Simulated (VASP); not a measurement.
Computed with PBEsol GGA, VASP's PBE PAW potentials (set 64) (plane waves; VASP).

Input for VASP

File KPOINTS:
```
kpoints
0
G
 8 8 8
```

POSCAR:
```
NaMgF3
1
    4.0199800000     0.0000000000     0.0000000000
    0.0000000000     4.0199800000     0.0000000000
    0.0000000000     0.0000000000     4.0199800000
Na Mg F
1 1 3
Direct
  0.0000000000   0.0000000000   0.0000000000
  0.5000000000   0.5000000000   0.5000000000
  0.5000000000   0.5000000000   0.0000000000
  0.0000000000   0.5000000000   0.5000000000
  0.5000000000   0.0000000000   0.5000000000
```

### INCAR
```
SYSTEM  =  NaMgF3
PREC  =  Accurate; ENCUT  =  400; LREAL  =  .FALSE.
LASPH  =  .TRUE.
EDIFF  =  1E-6; NELM  =  100; ALGO  =  Normal
ISMEAR  =  0; SIGMA  =  0.01
GGA  =  PS
ISIF  =  2
LWAVE  =  .FALSE.; LCHARG  =  .FALSE.
```

POTCAR, in this order: Na_pv Mg F (PBE.64 set). Program: vasp_std.

Output of the run:

OSZICAR:
```
       N       E                     dE             d eps       ncg     rms          rms(c)
DAV:   1     0.258162883779E+03    0.25816E+03   -0.14419E+04  1394   0.136E+03
DAV:   2    -0.100908958388E+02   -0.26825E+03   -0.25608E+03  1714   0.393E+02
DAV:   3    -0.265412967891E+02   -0.16450E+02   -0.16409E+02  1474   0.108E+02
DAV:   4    -0.268019382343E+02   -0.26064E+00   -0.26039E+00  1576   0.152E+01
DAV:   5    -0.268069348398E+02   -0.49966E-02   -0.49946E-02  1503   0.197E+00    0.753E+00
DAV:   6    -0.250530389304E+02    0.17539E+01   -0.71059E+00  1525   0.187E+01    0.286E+00
DAV:   7    -0.250011113957E+02    0.51928E-01   -0.73215E-02  1489   0.316E+00    0.170E+00
DAV:   8    -0.249776300253E+02    0.23481E-01   -0.50632E-02  1795   0.638E+00    0.187E-01
DAV:   9    -0.249785364880E+02   -0.90646E-03   -0.97343E-03  1758   0.986E-01    0.127E-01
DAV:  10    -0.249782125532E+02    0.32393E-03   -0.19339E-03  1450   0.367E-01    0.126E-02
DAV:  11    -0.249782106242E+02    0.19290E-05   -0.49153E-05  1497   0.131E-01    0.604E-03
DAV:  12    -0.249782117173E+02   -0.10931E-05   -0.63031E-06  1540   0.244E-02    0.387E-03
DAV:  13    -0.249782114035E+02    0.31389E-06   -0.70475E-07   877   0.811E-03
   1 F= -.24978211E+02 E0= -.24978211E+02  d E =-.187050E-22
```

### OUTCAR
```
------------------------ aborting loop because EDIFF is reached ----------------------------------------
  FORCE on cell =-STRESS in cart. coord.  units (eV):
  Direction    XX          YY          ZZ          XY          YZ          ZX
  --------------------------------------------------------------------------------------
  Total       -5.6859204     -5.6859204     -5.6859204      0.0000000      0.0000000      0.0000000
  in kB     -140.2295950   -140.2295950   -140.2295950      0.0000000      0.0000000      0.0000000
  external PRESSURE =    -140.2295950 kB  Pullay stress =       0.0000000 kB
  volume of cell :       64.96
      direct lattice vectors                 reciprocal lattice vectors
     4.019980000  0.000000000  0.000000000     0.248757457  0.000000000  0.000000000
     0.000000000  4.019980000  0.000000000     0.000000000  0.248757457  0.000000000
     0.000000000  0.000000000  4.019980000     0.000000000  0.000000000  0.248757457
 POSITION                                       TOTAL-FORCE (eV/Angst)
 -----------------------------------------------------------------------------------
      0.00000      0.00000      0.00000         0.000000      0.000000      0.000000
      2.00999      2.00999      2.00999         0.000000      0.000000      0.000000
      2.00999      2.00999      0.00000         0.000000      0.000000      0.000000
      0.00000      2.00999      2.00999         0.000000      0.000000      0.000000
      2.00999      0.00000      2.00999         0.000000      0.000000      0.000000
 -----------------------------------------------------------------------------------
    total drift:                                0.000000      0.000000      0.000000
  FREE ENERGIE OF THE ION-ELECTRON SYSTEM (eV)
  ---------------------------------------------------
  free  energy   TOTEN  =       -24.9782114035 eV

  energy  without entropy=      -24.9782114035  energy(sigma->0) =      -24.97821140
```
(Selected blocks of OUTCAR.)

At this cut-off the stress carries a Pulay error, which pulls relaxed volumes low.

The structure comes from a computed database's NaMgF3 entry (Pm-3m); how it stands against other phases isn't given here. The cell was scaled in size and not relaxed at this level, so the stress is not that of an equilibrium cell.
